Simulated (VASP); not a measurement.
```
CELL_PARAMETERS angstrom
      0.00000     3.04311     2.95087
      3.04746     0.00000     2.95087
      3.04746     3.04311     0.00000
ATOMIC_POSITIONS crystal
  Pb 0.00000 0.00000 0.00000
  F  0.25000 0.25000 0.25000
  F  0.73705 0.76295 0.76295
```

The base run (VASP): PBE GGA, plane waves, VASP's PBE PAW potentials (set 64). Numerical set-up: 520 eV cut-off, 6×6×6 Γ-centred mesh, Gaussian smearing of 0.050 eV, potentials Pb_d F.

One setting is varied; ΔE counts from the base run. The base run took about 80 core-seconds. The timings are rough (shared machines, no repeats); factors under 2 mean little.

Pressures at a finite cut-off, here 520 eV, hold a Pulay part, which wasn't tested here.

```csv
setting,cost over the base run,electronic steps,ΔE (meV/atom),pressure (GPa)
ISYM = 1,within a factor of 2,14,0.0,-0.99
SYMPREC = 1E-3,within a factor of 2,14,0.0,-0.99
base run,reference,14,0.0,-0.99
ISYM = 0,within a factor of 2,14,0.0,-0.99
ISYM = -1,about 2 times,14,0.0,-0.99
```

Left out are runs that failed, have no time on record or changed the cell.

The compound is PbF2 in the fluorite structure, the β form. The cell was not relaxed at this level, it is distorted from the ideal structure.
